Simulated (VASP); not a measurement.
OSZICAR of a VASP run on LaAlO3 (cubic perovskite):

### OSZICAR
```
       N       E                     dE             d eps       ncg     rms          rms(c)
DAV:   1     0.318615342869E+03    0.31862E+03   -0.13907E+04   856   0.239E+03
DAV:   2     0.421818551799E+02   -0.27643E+03   -0.25327E+03   988   0.361E+02
DAV:   3    -0.385474440811E+02   -0.80729E+02   -0.78798E+02  1224   0.211E+02
DAV:   4    -0.439164256613E+02   -0.53690E+01   -0.53546E+01  1248   0.558E+01
DAV:   5    -0.442892422376E+02   -0.37282E+00   -0.37248E+00  1216   0.119E+01    0.125E+01
DAV:   6    -0.399376542050E+02    0.43516E+01   -0.30357E+01  1168   0.338E+01    0.489E+00
DAV:   7    -0.399744883047E+02   -0.36834E-01   -0.12791E+00  1292   0.100E+01    0.246E+00
DAV:   8    -0.399767296767E+02   -0.22414E-02   -0.13397E-01  1216   0.368E+00    0.454E-01
DAV:   9    -0.399768744727E+02   -0.14480E-03   -0.24135E-02  1472   0.133E+00    0.166E-01
DAV:  10    -0.399771844249E+02   -0.30995E-03   -0.12211E-03  1136   0.265E-01    0.476E-02
DAV:  11    -0.399772115611E+02   -0.27136E-04   -0.16894E-04  1400   0.121E-01    0.126E-02
DAV:  12    -0.399772133288E+02   -0.17677E-05   -0.68893E-06  1052   0.207E-02    0.354E-03
DAV:  13    -0.399772131505E+02    0.17837E-06   -0.13124E-06  1412   0.955E-03    0.711E-04
DAV:  14    -0.399772131097E+02    0.40740E-07   -0.39113E-08   636   0.165E-03
   1 F= -.39977213E+02 E0= -.39977213E+02  d E =-.433238E-18
```

Task: Which electronic solver shows in the log?

Result: It is blocked Davidson (ALGO = Normal, or the opening steps of other solvers). The INCAR had ALGO = Normal.

Task: Can the final energy be trusted as converged?

Result: The run converged. It stopped with EDIFF = 1E-7, NELM = 100 (PBE GGA, plane waves, VASP's PBE PAW potentials (set 64)).

The compound is LaAlO3 in the cubic perovskite structure, the ideal cubic form; the compound distorts at low or room temperature. This cell is one point of a volume scan, at 1.03 of the reference volume.
